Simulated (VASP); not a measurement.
A run of VASP 6.6.1 is set up as follows.

File INCAR:

```
ALGO = Fast
EDIFF = 1E-6
ENCUT = 520
GGA = PE
ISIF = 2
ISMEAR = -1
LASPH = True
LCHARG = True
LELF = True
LREAL = False
LVHAR = True
LWAVE = False
NBANDS = 21
NELM = 100
PREC = Accurate
SIGMA = 0.02
```

File KPOINTS:

```
k-points
0
Gamma
  6 6 6
```

Contents of POSCAR:

```
Al2BiAs
1.0
    2.1258430812      1.2273560751      6.9685935388
   -2.1258430812      1.2273560751      6.9685935388
    0.0000000000     -2.4547121504      6.9685935387
As Bi Al
1 1 2
Direct
   -0.0004371783     -0.0004371783     -0.0004371783
    0.5010418884      0.5010418884      0.5010418884
    0.6318111293      0.6318111293      0.6318111293
    0.1175841606      0.1175841606      0.1175841606
```

Potentials or basis: VASP PAW PBE potentials, release 64 (As, Bi_d, Al).

The run is started by

```console
$ cat potpaw_PBE.64/As/POTCAR potpaw_PBE.64/Bi_d/POTCAR potpaw_PBE.64/Al/POTCAR > POTCAR
$ mpirun -np 1 vasp_std > vasp.out
```

(1) What does it give for the pressure?

(2) Estimate the band gap on the k mesh.

(3) What does it give for the largest force?

Results:

(1) 1.6 GPa.

(2) none (metal or under the smearing width).

(3) 0.054 eV/Å.

Caveat: spin-orbit coupling is left out, which moves the levels of the heavy elements.

Timing: the PBE single point behind this (4 atoms in its input) took 4.8 min of wall time on one MPI rank of Intel Xeon Platinum 8259CL (Skylake/Cascade Lake). The host was shared, so the time is rough.
